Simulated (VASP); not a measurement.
All values below come from PW91 GGA, VASP's PBE PAW potentials (set 64) (plane waves; VASP).

The input files of a VASP run:

**INCAR**
```
SYSTEM = Ni3Al
PREC = Accurate
ENCUT = 520
EDIFF = 1E-7
NELM = 100
ALGO = Normal
LREAL = .FALSE.
LASPH = .TRUE.
ISMEAR = -5
GGA = 91
LMAXMIX = 4
ISPIN = 2
MAGMOM = -0.0 0.2 0.2 0.2
LORBIT = 11
LWAVE = .FALSE.
LCHARG = .TRUE.
NEDOS = 601
ISIF = 2
LEFG = .TRUE.
```

File POSCAR:
```
Ni3Al
1.0
  3.5700000000   0.0000000000   0.0000000000
  0.0000000000   3.5700000000   0.0000000000
  0.0000000000   0.0000000000   3.5700000000
Al Ni
1 3
Direct
  0.0000000000   0.0000000000   0.0000000000
  0.0000000000   0.5000000000   0.5000000000
  0.5000000000   0.0000000000   0.5000000000
  0.5000000000   0.5000000000   0.0000000000
```

File KPOINTS:
```
Automatic
0
gamma
10 10 10
```

POTCAR, in this order: Al Ni (PBE.64 set). Program: vasp_std.

The resulting files:

### OUTCAR
```
 ion  position               nearest neighbor table
   1  0.000  0.000  0.000-   2 2.52   3 2.52   4 2.52   2 2.52   3 2.52   2 2.52   4 2.52   2 2.52
                             3 2.52   4 2.52   3 2.52   4 2.52
   2  0.000  0.500  0.500-   1 2.52   3 2.52   4 2.52   1 2.52   4 2.52   1 2.52   3 2.52   1 2.52
                             3 2.52   4 2.52   4 2.52   3 2.52
   3  0.500  0.000  0.500-   1 2.52   2 2.52   4 2.52   1 2.52   4 2.52   2 2.52   4 2.52   4 2.52
                             1 2.52   2 2.52   1 2.52   2 2.52
   4  0.500  0.500  0.000-   1 2.52   2 2.52   3 2.52   2 2.52   3 2.52   1 2.52   3 2.52   3 2.52
                             1 2.52   2 2.52   2 2.52   1 2.52
  LATTYP: Found a simple cubic cell.
 ALAT       =     3.5700000000
 Subroutine PRICEL returns:
 Original cell was already a primitive cell.
 Subroutine GETGRP returns: Found 48 space group operations
The static configuration has the point symmetry O_h .
The dynamic configuration has the point symmetry O_h .
The overall configuration has the point symmetry O_h .
 Subroutine INISYM returns: Found 48 space group operations
 Subroutine IBZKPT returns following result:
 Found     56 irreducible k-points:

 Following reciprocal coordinates:
            Coordinates               Weight
  0.000000  0.000000  0.000000      1.000000
  0.100000  0.000000  0.000000      6.000000
  0.200000  0.000000  0.000000      6.000000
  0.300000  0.000000  0.000000      6.000000
  0.400000  0.000000  0.000000      6.000000
  0.500000  0.000000  0.000000      3.000000
  0.100000  0.100000  0.000000     12.000000
  0.200000  0.100000  0.000000     24.000000
  0.300000  0.100000  0.000000     24.000000
  0.400000  0.100000  0.000000     24.000000
  0.500000  0.100000  0.000000     12.000000
  0.200000  0.200000  0.000000     12.000000
  0.300000  0.200000  0.000000     24.000000
  0.400000  0.200000  0.000000     24.000000
  0.500000  0.200000  0.000000     12.000000
  0.300000  0.300000  0.000000     12.000000
  0.400000  0.300000  0.000000     24.000000
...
```

OSZICAR:
```
       N       E                     dE             d eps       ncg     rms          rms(c)
DAV:   1     0.191011033443E+03    0.19101E+03   -0.14621E+04  4480   0.208E+03
DAV:   2    -0.154010944254E+02   -0.20641E+03   -0.19971E+03  4488   0.370E+02
DAV:   3    -0.256153547041E+02   -0.10214E+02   -0.93575E+01  4888   0.109E+02
DAV:   4    -0.258658454644E+02   -0.25049E+00   -0.24789E+00  5176   0.157E+01
DAV:   5    -0.258736784746E+02   -0.78330E-02   -0.78347E-02  5336   0.259E+00    0.190E+01
DAV:   6    -0.270563812544E+02   -0.11827E+01   -0.73492E+01  5012   0.140E+02    0.208E+01
DAV:   7    -0.218809072831E+02    0.51755E+01   -0.21085E+01  4928   0.751E+01    0.227E+00
DAV:   8    -0.218674412212E+02    0.13466E-01   -0.47155E-01  4788   0.577E+00    0.144E+00
DAV:   9    -0.218434088254E+02    0.24032E-01   -0.50584E-02  5860   0.324E+00    0.506E-01
DAV:  10    -0.218436516849E+02   -0.24286E-03   -0.17805E-03  5380   0.534E-01    0.506E-01
DAV:  11    -0.218437857431E+02   -0.13406E-03   -0.10435E-04  5956   0.122E-01    0.528E-01
DAV:  12    -0.218413631562E+02    0.24226E-02   -0.46639E-03  5856   0.111E+00    0.417E-01
DAV:  13    -0.218406894942E+02    0.67366E-03   -0.33860E-03  5692   0.913E-01    0.194E-01
DAV:  14    -0.218407226173E+02   -0.33123E-04   -0.57889E-04  5096   0.329E-01    0.112E-01
DAV:  15    -0.218406720163E+02    0.50601E-04   -0.97817E-05  5660   0.154E-01    0.418E-02
DAV:  16    -0.218406634020E+02    0.86143E-05   -0.11885E-05  5456   0.599E-02    0.163E-02
DAV:  17    -0.218406615991E+02    0.18030E-05   -0.51025E-06  5568   0.372E-02    0.414E-03
DAV:  18    -0.218406622196E+02   -0.62053E-06   -0.60711E-07  4392   0.108E-02    0.182E-03
DAV:  19    -0.218406620223E+02    0.19733E-06   -0.12329E-07  2508   0.560E-03    0.107E-03
DAV:  20    -0.218406614641E+02    0.55814E-06   -0.44126E-08  2364   0.343E-03    0.388E-04
DAV:  21    -0.218406615329E+02   -0.68787E-07   -0.10239E-08  2372   0.121E-03
   1 F= -.21840662E+02 E0= -.21840662E+02  d E =0.000000E+00  mag=    -0.0001
```

### OUTCAR
```
------------------------ aborting loop because EDIFF is reached ----------------------------------------
  FORCE on cell =-STRESS in cart. coord.  units (eV):
  Direction    XX          YY          ZZ          XY          YZ          ZX
  --------------------------------------------------------------------------------------
  Total       -0.1738949     -0.1738949     -0.1738949      0.0000000     -0.0000000      0.0000000
  in kB       -6.1234014     -6.1234014     -6.1234014      0.0000000     -0.0000000      0.0000000
  external PRESSURE =      -6.1234014 kB  Pullay stress =       0.0000000 kB
  volume of cell :       45.50
      direct lattice vectors                 reciprocal lattice vectors
     3.570000000  0.000000000  0.000000000     0.280112045  0.000000000  0.000000000
     0.000000000  3.570000000  0.000000000     0.000000000  0.280112045  0.000000000
     0.000000000  0.000000000  3.570000000     0.000000000  0.000000000  0.280112045
 POSITION                                       TOTAL-FORCE (eV/Angst)
 -----------------------------------------------------------------------------------
      0.00000      0.00000      0.00000         0.000000      0.000000      0.000000
      0.00000      1.78500      1.78500         0.000000      0.000000      0.000000
      1.78500      0.00000      1.78500         0.000000      0.000000      0.000000
      1.78500      1.78500      0.00000         0.000000      0.000000      0.000000
 -----------------------------------------------------------------------------------
    total drift:                                0.000000      0.000000      0.000000
  FREE ENERGIE OF THE ION-ELECTRON SYSTEM (eV)
  ---------------------------------------------------
  free  energy   TOTEN  =       -21.8406615329 eV

  energy  without entropy=      -21.8406615329  energy(sigma->0) =      -21.84066153

 total charge

# of ion       s       p       d       tot
------------------------------------------
    1        0.406   0.388   0.000   0.794
    2        0.490   0.506   8.393   9.389
    3        0.490   0.506   8.393   9.389
    4        0.490   0.506   8.393   9.389
--------------------------------------------------
tot          1.877   1.907  25.178  28.961

 magnetization (x)

# of ion       s       p       d       tot
------------------------------------------
    1       -0.000   0.000   0.000   0.000
    2        0.000   0.000  -0.000  -0.000
    3        0.000   0.000  -0.000  -0.000
    4        0.000   0.000  -0.000  -0.000
--------------------------------------------------
tot          0.000   0.000  -0.000  -0.000

 Electric field gradients after diagonalization (V/A^2)
 (convention: |V_zz| > |V_xx| > |V_yy|)
----------------------------------------------------------------------
 ion       V_xx      V_yy      V_zz     asymmetry (V_yy - V_xx)/ V_zz
----------------------------------------------------------------------
   1       0.000     0.000    -0.000       0.112
   2       3.865     3.865    -7.729       0.000
   3       3.865     3.865    -7.729       0.000
   4       3.865     3.865    -7.729       0.000
```
(Selected blocks of OUTCAR.)

For a metal the tetrahedron method with Blöchl corrections gives inexact stress and forces.

The compound is Ni3Al in the L1_2 structure. The cell was not relaxed at this level. The run started from small moments of 0.2 μB on each Ni and ended non-magnetic. Ni3Al is a weak ferromagnet, so this need not be the ground state: a start from larger moments may end lower in energy.
